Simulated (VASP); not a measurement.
Level of theory: PBE GGA, VASP's PBE PAW potentials (set 64) (plane waves; VASP).

Input for VASP

POSCAR:
```
Ge(100) with 2 SiH3
1.0
  8.1458700000   0.0000000000   0.0000000000
  0.0000000000   8.1458700000   0.0000000000
  0.0000000000   0.0000000000  28.8606000000
Ge H Si
32 14 2
Cartesian
  0.0003117286   8.1371648794   8.4672786752
  2.0384172311   8.1150686417   9.8715042450
  2.0402735771   1.9679261598  11.3555824974
  0.0015463924   1.9590548732  12.7993177957
  0.0007915578   8.1188259690  14.3512404672
  2.0339874402   8.1001073226  15.8450733138
  1.9895839216   2.1238551902  17.1591054883
  8.1435215033   2.9000307858  18.4630055632
  8.1458405413   4.0646239806   8.5482907142
  2.0403417629   4.0421522477   9.9556247235
  2.0407220455   6.1161169166  11.3565023338
  0.0043571061   6.1264127057  12.8019459198
  0.0063017086   4.0364603226  14.1509658054
  2.0478971127   4.0990941370  15.5682280574
  2.1301634668   5.9760040842  17.2183792818
  0.0012420741   5.4359715032  18.4341406284
  4.0738075449   8.1355897125   8.4655874643
  6.1097722541   8.1114631884   9.8731242453
  6.1076623328   1.9670223568  11.3551287078
  4.0737730406   1.9701442940  12.8051713660
  4.0723367852   8.1386531567  14.3606541253
  6.1112810272   8.0977975889  15.8444867423
  6.1541016485   2.1233679784  17.1547272256
  4.0718426339   3.1579160447  18.0304846662
  4.0730505321   4.0623507673   8.5395398657
  6.1060185345   4.0420134852   9.9553740750
  6.1092604523   6.1132034118  11.3582961586
  4.0735967860   6.1419279928  12.8085187743
  4.0767300354   4.0585855205  14.1546064143
  6.1096928449   4.0950186735  15.5607254068
  6.0197076469   5.9691562748  17.2125069231
  4.0768325455   5.5696724086  18.8431970005
  0.0016848575   1.2334362548   7.5353320679
  0.0005453530   6.9254989493   7.4990618984
  8.1453812861   5.3009353651   7.6108965647
  8.1456737904   2.8480887818   7.5852065036
  4.0728318032   1.2307127158   7.5334698088
  4.0734437381   6.9241918011   7.4951558789
  4.0739252959   5.3000022206   7.6050746140
  4.0741012800   2.8460899580   7.5762543063
  6.9670865164   2.6593226367  21.4751839436
  8.0792912956   0.6356698487  20.7575024192
  1.2607944223   2.5568998120  21.4179867886
  6.9153653330   6.8265611102  21.1107524488
  8.1108586923   4.8025280340  21.6372049826
  1.2157337112   6.8009419866  21.1388810142
  0.0029601961   2.1199270619  20.7384462643
  8.1335642997   6.0273727150  20.7863020166
```

**INCAR**
```
NELMIN = 4
LCHARG = .False.
DIPOL = 0.5 0.5 0.5
LDIPOL = .True.
SYMPREC = 1E-4
GGA = PE
IDIPOL = 3
ALGO = Normal
ISMEAR = 0
NELM = 100
PREC = Normal
LREAL = Auto
EDIFF = 1E-6
LMAXMIX = 4   # l cut-off of mixed one-centre charges
LASPH = .True.   # aspherical one-centre terms
LWAVE = .False.
ENCUT = 450   # plane-wave cut-off (eV)
LVHAR = .True.
SYSTEM = Ge(100) with 2 SiH3
SIGMA = 0.05   # width (eV)
LORBIT = 11   # lm-projected
```

**KPOINTS**
```
Automatic mesh
0
Gamma
4 4 1
0 0 0
```

POTCAR, in this order: Ge H Si (PBE.64 set). Program: vasp_std. Read from the step before: WAVECAR.

What VASP printed:

**OUTCAR**
```
 ion  position               nearest neighbor table
   1  0.000  0.999  0.293-  34 1.55  33 1.55  18 2.47   2 2.48
   2  0.250  0.996  0.342-  17 2.47   1 2.48   3 2.49  11 2.49
   3  0.250  0.242  0.393-   2 2.49  20 2.50   4 2.50  10 2.50
   4  0.000  0.240  0.443-  13 2.48   3 2.50  19 2.50   5 2.52
   5  0.000  0.997  0.497-   4 2.52   6 2.52  12 2.52  22 2.52
   6  0.250  0.994  0.549-  21 2.52   5 2.52  15 2.53   7 2.54
   7  0.244  0.261  0.595-  24 2.48   8 2.50  14 2.54   6 2.54
   8  1.000  0.356  0.640-  47 2.41   7 2.50  23 2.50  16 2.54
   9  1.000  0.499  0.296-  35 1.55  36 1.55  26 2.48  10 2.48
  10  0.250  0.496  0.345-  25 2.48   9 2.48   3 2.50  11 2.50
  11  0.251  0.751  0.393-   2 2.49  12 2.50  28 2.50  10 2.50
  12  0.001  0.752  0.444-  13 2.49  11 2.50  27 2.50   5 2.52
  13  0.001  0.496  0.490-   4 2.48  30 2.48  14 2.49  12 2.49
  14  0.251  0.503  0.539-  29 2.47  13 2.49  15 2.50   7 2.54
  15  0.262  0.734  0.597-  14 2.50  16 2.51   6 2.53  32 2.57
  16  0.000  0.667  0.639-  48 2.43  15 2.51  31 2.51   8 2.54
  17  0.500  0.999  0.293-  37 1.55  38 1.55   2 2.47  18 2.48
  18  0.750  0.996  0.342-   1 2.47  17 2.48  27 2.49  19 2.49
  19  0.750  0.241  0.393-  18 2.49  20 2.50   4 2.50  26 2.50
  20  0.500  0.242  0.444-  29 2.49   3 2.50  19 2.50  21 2.52
  21  0.500  0.999  0.498-  20 2.52   6 2.52  22 2.52  28 2.53
  22  0.750  0.994  0.549-  21 2.52   5 2.52  31 2.53  23 2.54
  23  0.755  0.261  0.594-  24 2.48   8 2.50  30 2.54  22 2.54
  24  0.500  0.388  0.625-   7 2.48  23 2.48  32 2.55
  25  0.500  0.499  0.296-  39 1.55  40 1.55  10 2.48  26 2.48
  26  0.750  0.496  0.345-  25 2.48   9 2.48  27 2.50  19 2.50
  27  0.750  0.750  0.394-  18 2.49  28 2.50  12 2.50  26 2.50
  28  0.500  0.754  0.444-  29 2.48  11 2.50  27 2.50  21 2.53
  29  0.500  0.498  0.490-  30 2.47  14 2.47  28 2.48  20 2.49
  30  0.750  0.503  0.539-  29 2.47  13 2.48  31 2.50  23 2.54
  31  0.739  0.733  0.596-  30 2.50  16 2.51  22 2.53  32 2.57
  32  0.500  0.684  0.653-  24 2.55  31 2.57  15 2.57
  33  0.000  0.151  0.261-   1 1.55
  34  0.000  0.850  0.260-   1 1.55
  35  1.000  0.651  0.264-   9 1.55
  36  1.000  0.350  0.263-   9 1.55
  37  0.500  0.151  0.261-  17 1.55
  38  0.500  0.850  0.260-  17 1.55
  39  0.500  0.651  0.264-  25 1.55
...
```

### OSZICAR
```
       N       E                     dE             d eps       ncg     rms          rms(c)
DAV:   1    -0.197025586000E+03   -0.19703E+03   -0.81335E-06  2484   0.115E-02    0.287E-03
DAV:   2    -0.197025585069E+03    0.93068E-06   -0.43775E-06  2000   0.120E-02    0.154E-03
DAV:   3    -0.197025584829E+03    0.24008E-06   -0.60002E-07  1632   0.465E-03    0.865E-04
DAV:   4    -0.197025584803E+03    0.26047E-07   -0.65796E-07  1184   0.202E-03
   1 F= -.19702558E+03 E0= -.19702558E+03  d E =-.926295E-07
```

File OUTCAR:
```
------------------------ aborting loop because EDIFF is reached ----------------------------------------
  FORCE on cell =-STRESS in cart. coord.  units (eV):
  Direction    XX          YY          ZZ          XY          YZ          ZX
  --------------------------------------------------------------------------------------
  Total        1.0116780      7.4675875     -1.5419117      0.0266956     -0.3841862      0.0028550
  in kB        0.8463940      6.2475623     -1.2900002      0.0223342     -0.3214194      0.0023886
  external PRESSURE =       1.9346521 kB  Pullay stress =       0.0000000 kB
  volume of cell :     1915.05
      direct lattice vectors                 reciprocal lattice vectors
     8.145870000  0.000000000  0.000000000     0.122761596  0.000000000  0.000000000
     0.000000000  8.145870000  0.000000000     0.000000000  0.122761596  0.000000000
     0.000000000  0.000000000 28.860600000     0.000000000  0.000000000  0.034649314
 POSITION                                       TOTAL-FORCE (eV/Angst)
 -----------------------------------------------------------------------------------
      0.00031      8.13716      8.46728        -0.011007      0.019418      0.001110
      2.03842      8.11507      9.87150        -0.003735     -0.001983      0.005241
      2.04027      1.96793     11.35558         0.004659      0.008248     -0.010304
      0.00155      1.95905     12.79932         0.000511     -0.006314      0.008012
      0.00079      8.11883     14.35124        -0.005909     -0.003766      0.009640
      2.03399      8.10011     15.84507         0.009435     -0.012367      0.006682
      1.98958      2.12386     17.15911         0.002060     -0.005146     -0.001575
      8.14352      2.90003     18.46301         0.006418      0.000287     -0.021777
      8.14584      4.06462      8.54829         0.002313      0.013669     -0.003716
      2.04034      4.04215      9.95562        -0.005326      0.013720     -0.009162
      2.04072      6.11612     11.35650        -0.001736      0.001909     -0.004304
      0.00436      6.12641     12.80195        -0.001877     -0.000728      0.008150
      0.00630      4.03646     14.15097        -0.002695      0.004460      0.007602
      2.04790      4.09909     15.56823        -0.001250     -0.002656     -0.002730
      2.13016      5.97600     17.21838         0.000922     -0.009237      0.008608
      0.00124      5.43597     18.43414        -0.007116      0.003193      0.011382
      4.07381      8.13559      8.46559        -0.006912     -0.003759     -0.011604
      6.10977      8.11146      9.87312        -0.000209     -0.000146     -0.000419
      6.10766      1.96702     11.35513         0.005266      0.013478     -0.003939
      4.07377      1.97014     12.80517         0.003365     -0.008148     -0.002762
      4.07234      8.13865     14.36065         0.002048     -0.001688     -0.001908
      6.11128      8.09780     15.84449        -0.007674     -0.012365      0.002538
      6.15410      2.12337     17.15473        -0.001947      0.018260      0.000588
      4.07184      3.15792     18.03048         0.009973     -0.001196      0.005231
      4.07305      4.06235      8.53954         0.001826     -0.006853      0.006129
      6.10602      4.04201      9.95537         0.003981      0.002881     -0.010656
      6.10926      6.11320     11.35830        -0.000690      0.001648     -0.001176
      4.07360      6.14193     12.80852         0.005977      0.009768      0.002657
      4.07673      4.05859     14.15461        -0.004780      0.000499      0.000477
      6.10969      4.09502     15.56073        -0.005415     -0.002241      0.014527
      6.01971      5.96916     17.21251         0.003361      0.009976      0.001494
      4.07683      5.56967     18.84320        -0.004798     -0.000495     -0.003412
      0.00168      1.23344      7.53533        -0.002487     -0.011361      0.013030
      0.00055      6.92550      7.49906         0.001097     -0.008408     -0.022357
      8.14538      5.30094      7.61090         0.000673      0.006241      0.019465
      8.14567      2.84809      7.58521         0.000439      0.006395      0.001800
      4.07283      1.23071      7.53347         0.003337      0.003896      0.005562
      4.07344      6.92419      7.49516        -0.000312      0.002825     -0.011953
      4.07393      5.30000      7.60507        -0.000511      0.015454      0.013931
      4.07410      2.84609      7.57625        -0.000187      0.004208      0.002640
      6.96709      2.65932     21.47518        -0.014820     -0.019892     -0.006372
      8.07929      0.63567     20.75750         0.012649     -0.008831     -0.015480
      1.26079      2.55690     21.41799        -0.008331     -0.009839      0.002756
      6.91537      6.82656     21.11075        -0.011727     -0.006528      0.004789
      8.11086      4.80253     21.63720         0.008129     -0.017051      0.012915
      1.21573      6.80094     21.13888        -0.002729      0.002731     -0.006111
      0.00296      2.11993     20.73845         0.007374      0.002265     -0.009725
      8.13356      6.02737     20.78630         0.018367     -0.004432     -0.015512
 -----------------------------------------------------------------------------------
    total drift:                               -0.007147     -0.159578      0.064560
  FREE ENERGIE OF THE ION-ELECTRON SYSTEM (eV)
  ---------------------------------------------------
  free  energy   TOTEN  =      -197.0255848028 eV

  energy  without entropy=     -197.0255847101  energy(sigma->0) =     -197.02558476

 total charge

# of ion       s       p       d       tot
------------------------------------------
    1        1.103   1.363   0.081   2.547
    2        1.122   1.239   0.054   2.415
    3        1.130   1.208   0.055   2.393
    4        1.134   1.204   0.054   2.392
    5        1.139   1.173   0.051   2.363
    6        1.141   1.154   0.051   2.346
    7        1.142   1.186   0.050   2.379
    8        1.123   1.231   0.054   2.408
    9        1.103   1.365   0.080   2.549
   10        1.123   1.229   0.053   2.405
   11        1.130   1.208   0.054   2.393
   12        1.135   1.198   0.054   2.387
   13        1.137   1.218   0.056   2.411
   14        1.142   1.201   0.057   2.401
   15        1.141   1.166   0.053   2.360
   16        1.122   1.236   0.051   2.409
   17        1.103   1.363   0.081   2.547
   18        1.122   1.239   0.054   2.414
   19        1.130   1.207   0.054   2.392
   20        1.134   1.203   0.054   2.390
   21        1.137   1.177   0.051   2.365
   22        1.141   1.154   0.051   2.346
   23        1.142   1.186   0.050   2.379
   24        1.206   1.037   0.044   2.287
   25        1.103   1.366   0.081   2.549
   26        1.123   1.229   0.053   2.405
   27        1.130   1.207   0.054   2.392
   28        1.133   1.201   0.054   2.388
   29        1.131   1.229   0.057   2.418
   30        1.142   1.203   0.058   2.402
   31        1.141   1.167   0.053   2.361
   32        1.242   0.996   0.038   2.276
   33        0.537   0.014   0.000   0.551
   34        0.538   0.014   0.000   0.551
   35        0.537   0.014   0.000   0.551
   36        0.537   0.014   0.000   0.551
...
```
(Selected blocks of OUTCAR.)

The cell is a thin slab with vacuum, built from Ge (diamond).
